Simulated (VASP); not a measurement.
All values below come from PBE GGA, VASP's PBE PAW potentials (set 64) (plane waves; VASP 6.6.1).

The input files of a VASP run:

File KPOINTS:
```
Automatic mesh
0
Gamma
1 1 1
0 0 0
```

### POSCAR
```
In32P31
1
   11.9995217332     0.0000000000     0.0000000000
    0.0000000000    11.9995217332     0.0000000000
    0.0000000000     0.0000000000    11.9995217332
In P
32 31
Direct
  0.5005365396   0.0004403797   0.0030911417
  0.7498901402   0.2479954081   0.9990491320
  0.7488547993   0.0030742345   0.2511962794
  0.9997600200   0.9992817610   0.9999302434
  0.2496168158   0.2495088222   0.0006236546
  0.5003512267   0.5015705345   0.9991306869
  0.7486236193   0.7490054829   0.0029924821
  0.2533267856   0.0010534090   0.2507012339
  0.5099610275   0.2722974949   0.2577927317
  0.7410001761   0.4768971645   0.2589472369
  0.5010979115   0.0030609931   0.4983440322
  0.7390043125   0.2743432763   0.4923291701
  0.7488811143   0.0013765877   0.7465551095
  0.0000711316   0.5004785864   0.0007999980
  0.2507208803   0.7502005057   0.0008604504
  0.9998911716   0.2481832759   0.2507882533
  0.2505672047   0.5012538859   0.2510564819
  0.5021094001   0.7452508731   0.2523244944
  0.9965063260   0.0016508382   0.4984373944
  0.2500193828   0.2483219210   0.4989552535
  0.5111458419   0.4765105262   0.4940996503
  0.7493875509   0.7472095245   0.4986714800
  0.2499677483   0.9995107475   0.7493168979
  0.4997786422   0.2478872373   0.7514729344
  0.7502264085   0.5017720532   0.7516265852
  0.9966395543   0.7486834792   0.2508014094
  0.0006163796   0.5015037819   0.4990668495
  0.2532369539   0.7487349717   0.4982263795
  0.9996284606   0.2493086893   0.7486268624
  0.2503297006   0.5007854470   0.7492941192
  0.5007274300   0.7492532754   0.7468568621
  0.9999327350   0.7505031620   0.7494574509
  0.6232685799   0.1295185977   0.1282781516
  0.8773643355   0.3707816667   0.1223018845
  0.8691119587   0.1314481832   0.3778613492
  0.1257208354   0.1234507358   0.1255881558
  0.3726660461   0.3788493769   0.1222349497
  0.6272526985   0.6192034077   0.1289157583
  0.8734234743   0.8765062316   0.1263627838
  0.3796062767   0.1303340212   0.3721789199
  0.8707614266   0.6195791519   0.3727245445
  0.6261820449   0.1303811579   0.6209547901
  0.8772094830   0.3796127536   0.6274375014
  0.8749947840   0.1235064464   0.8731974207
  0.1244197249   0.6260053893   0.1261522141
  0.3772799894   0.8724095308   0.1275241513
  0.1251047596   0.3745761360   0.3746765584
  0.3807910692   0.6180208581   0.3787720262
  0.6254768193   0.8749158789   0.3750307663
  0.1239548357   0.1237055130   0.6238891110
  0.3725158575   0.3704511193   0.6279426857
  0.6240942183   0.6204331843   0.6218889384
  0.8736618802   0.8738474605   0.6234768779
  0.3746700725   0.1232883654   0.8768498794
  0.6251190459   0.3745930313   0.8750230843
  0.8752309134   0.6267147165   0.8767792983
  0.1246876905   0.8751887312   0.3743589123
  0.1262210599   0.6264089566   0.6240894718
  0.3763188200   0.8765843236   0.6230692091
  0.1246408210   0.3750775253   0.8743219223
  0.3754014456   0.6263507345   0.8736364379
  0.6247336168   0.8753283683   0.8745819862
  0.1255630250   0.8745631164   0.8752093183
```

### INCAR
```
SYSTEM = In32P31
PREC = Normal
ENCUT = 400
EDIFF = 1E-6
NELM = 100
ALGO = Fast
LREAL = Auto
LASPH = .TRUE.
ISMEAR = 0
SIGMA = 0.05
GGA = PE
LMAXMIX = 4
LWAVE = .TRUE.
LCHARG = .FALSE.
NELMIN = 4
ISYM = 0
NELECT = 253.0
ISPIN = 2
NUPDOWN = 3
MAGMOM = 63*0.0476
LORBIT = 11
LHYPERFINE = .TRUE.
```

POTCAR, in this order: In P (PBE.64 set). Program: vasp_gam. Read from the step before: WAVECAR.

Output of the run:

OSZICAR:
```
       N       E                     dE             d eps       ncg     rms          rms(c)
DAV:   1    -0.248118645885E+03   -0.24812E+03   -0.11514E-04   800   0.305E-02    0.136E-02
RMM:   2    -0.248118627058E+03    0.18827E-04   -0.46272E-05   711   0.112E-02    0.548E-03
RMM:   3    -0.248118625004E+03    0.20541E-05   -0.39403E-05   736   0.716E-03    0.442E-03
RMM:   4    -0.248118625423E+03   -0.41898E-06   -0.62074E-06   602   0.383E-03
   1 F= -.24811863E+03 E0= -.24811857E+03  d E =-.115434E-03  mag=     3.0000
```

OUTCAR:
```
------------------------ aborting loop because EDIFF is reached ----------------------------------------
  FORCE on cell =-STRESS in cart. coord.  units (eV):
  Direction    XX          YY          ZZ          XY          YZ          ZX
  --------------------------------------------------------------------------------------
  Total       20.4365828     16.5557429     20.5170940      0.2962175      0.1783247     -0.0037740
  in kB       18.9507783     15.3520878     19.0254361      0.2746816      0.1653599     -0.0034996
  external PRESSURE =      17.7761008 kB  Pullay stress =       0.0000000 kB
  volume of cell :     1727.79
      direct lattice vectors                 reciprocal lattice vectors
    11.999521733  0.000000000  0.000000000     0.083336655  0.000000000  0.000000000
     0.000000000 11.999521733  0.000000000     0.000000000  0.083336655  0.000000000
     0.000000000  0.000000000 11.999521733     0.000000000  0.000000000  0.083336655
 POSITION                                       TOTAL-FORCE (eV/Angst)
 -----------------------------------------------------------------------------------
      6.00620      0.00528      0.03709        -0.000507      0.001333     -0.001825
      8.99832      2.97583     11.98811         0.007644      0.010135      0.001668
      8.98590      0.03689      3.01424        -0.001357      0.003747      0.006582
     11.99664     11.99090     11.99868         0.011534      0.003228      0.005496
      2.99528      2.99399      0.00748        -0.000355     -0.004806     -0.004335
      6.00398      6.01861     11.98909        -0.009087     -0.012335     -0.002644
      8.98313      8.98771      0.03591         0.008443      0.011879     -0.008196
      3.03980      0.01264      3.00829         0.000003     -0.005390     -0.007110
      6.11929      3.26744      3.09339        -0.007589      0.004982      0.002492
      8.89165      5.72254      3.10724        -0.002461      0.001142      0.003225
      6.01294      0.03673      5.97989        -0.001487     -0.006352     -0.003506
      8.86770      3.29199      5.90771         0.015890     -0.005791     -0.002517
      8.98622      0.01652      8.95830         0.004611     -0.001522      0.002835
      0.00085      6.00550      0.00960         0.004127      0.011180     -0.004283
      3.00853      9.00205      0.01032        -0.009733      0.002495      0.000309
     11.99822      2.97808      3.00934        -0.004253      0.005913     -0.017117
      3.00669      6.01481      3.01256        -0.005550     -0.007997     -0.001871
      6.02507      8.94265      3.02777        -0.009874      0.026963     -0.000639
     11.95760      0.01981      5.98101        -0.005060     -0.011380      0.009613
      3.00011      2.97974      5.98722        -0.001011     -0.001315      0.016595
      6.13351      5.71790      5.92896        -0.002430     -0.012791      0.004037
      8.99229      8.96616      5.98382        -0.008720      0.000907      0.007448
      2.99949     11.99365      8.99144         0.015713      0.007052      0.022118
      5.99710      2.97453      9.01732         0.004088      0.006818     -0.006557
      9.00236      6.02102      9.01916        -0.004474      0.001259     -0.004951
     11.95920      8.98384      3.00950         0.011460     -0.001401     -0.013016
      0.00740      6.01781      5.98856        -0.000397      0.000458      0.010178
      3.03872      8.98446      5.97848        -0.013338      0.018831      0.016084
     11.99506      2.99159      8.98316        -0.008065     -0.006969      0.001800
      3.00384      6.00919      8.99117        -0.003097      0.002061      0.004903
      6.00849      8.99068      8.96193        -0.003727     -0.006650     -0.001089
     11.99871      9.00568      8.99313         0.008177      0.004843      0.007630
      7.47892      1.55416      1.53928        -0.004869      0.000339      0.005838
     10.52795      4.44920      1.46756         0.003358     -0.000034      0.010324
     10.42893      1.57732      4.53416         0.005208     -0.000578      0.000985
      1.50859      1.48135      1.50700         0.006916     -0.002871     -0.003030
      4.47181      4.54601      1.46676        -0.000684     -0.000689      0.003163
      7.52673      7.43014      1.54693         0.011414     -0.009517      0.006350
     10.48066     10.51766      1.51629        -0.002319     -0.006178      0.000673
      4.55509      1.56395      4.46597        -0.005980     -0.001886     -0.002283
     10.44872      7.43465      4.47252        -0.002315      0.006813      0.001616
      7.51389      1.56451      7.45116         0.011012      0.003839      0.002654
     10.52609      4.55517      7.52895         0.006351     -0.014901     -0.009509
     10.49952      1.48202     10.47795        -0.004775      0.005752      0.006023
      1.49298      7.51177      1.51377        -0.011483      0.005607     -0.011386
      4.52718     10.46850      1.53023         0.001510      0.005586      0.002852
      1.50120      4.49473      4.49594         0.007913      0.003664      0.003133
      4.56931      7.41595      4.54508        -0.006313      0.001920     -0.001121
      7.50542     10.49857      4.50019        -0.004101     -0.011636      0.002237
      1.48740      1.48441      7.48637        -0.001045     -0.000875      0.000212
      4.47001      4.44524      7.53501         0.000040      0.006553     -0.010524
      7.48883      7.44490      7.46237        -0.007770      0.000943     -0.008835
     10.48352     10.48575      7.48142         0.008009     -0.005225     -0.005110
      4.49586      1.47940     10.52178        -0.005323     -0.005543     -0.015506
      7.50113      4.49494     10.49986        -0.003684      0.000684      0.004225
     10.50235      7.52028     10.52093        -0.008147     -0.006114     -0.002019
      1.49619     10.50185      4.49213         0.001229     -0.001392      0.007021
      1.51459      7.51661      7.48878         0.002111     -0.002400     -0.005405
      4.51565     10.51859      7.47653         0.012174     -0.001654     -0.012534
      1.49563      4.50075     10.49144         0.003956     -0.004253      0.005372
      4.50464      7.51591     10.48322        -0.004213      0.005628     -0.006356
      7.49650     10.50352     10.49457         0.007420     -0.010216     -0.004787
      1.50670     10.49434     10.50209        -0.004718     -0.001890     -0.007632
 -----------------------------------------------------------------------------------
    total drift:                                0.033137      0.035660      0.049370
  FREE ENERGIE OF THE ION-ELECTRON SYSTEM (eV)
  ---------------------------------------------------
  free  energy   TOTEN  =      -248.1186254231 eV

  energy  without entropy=     -248.1185099892  energy(sigma->0) =     -248.11856771

 total charge

# of ion       s       p       d       tot
------------------------------------------
    1        1.181   1.346   0.212   2.739
    2        1.182   1.379   0.219   2.780
    3        1.180   1.369   0.216   2.766
    4        1.182   1.361   0.215   2.757
    5        1.178   1.364   0.216   2.759
    6        1.182   1.378   0.218   2.778
    7        1.181   1.342   0.211   2.733
    8        1.181   1.344   0.211   2.736
    9        1.265   1.061   0.139   2.465
   10        1.262   1.063   0.140   2.465
   11        1.180   1.368   0.216   2.765
   12        1.256   1.063   0.141   2.460
   13        1.181   1.344   0.211   2.737
   14        1.178   1.364   0.217   2.759
   15        1.182   1.361   0.215   2.758
   16        1.182   1.376   0.218   2.775
   17        1.182   1.375   0.218   2.774
   18        1.181   1.367   0.216   2.763
   19        1.181   1.340   0.210   2.731
   20        1.182   1.377   0.218   2.777
   21        1.258   1.067   0.141   2.467
...
```
(Selected blocks of OUTCAR.)

The cell is charged, with a uniform compensating background.  The supercell is sampled at Γ alone, which is coarse: total energies, pressure and levels can be off, energies of defects by several tenths of an eV.

The cell is a supercell with a defect, built from InP (zinc blende): vac_P, charge -2. NUPDOWN holds the total moment at 3 μB, a high-spin state: its highest filled spin-up level (4.13 eV) lies above the lowest empty spin-down level (3.85 eV), so the energy and forces aren't to be taken as those of the ground state.
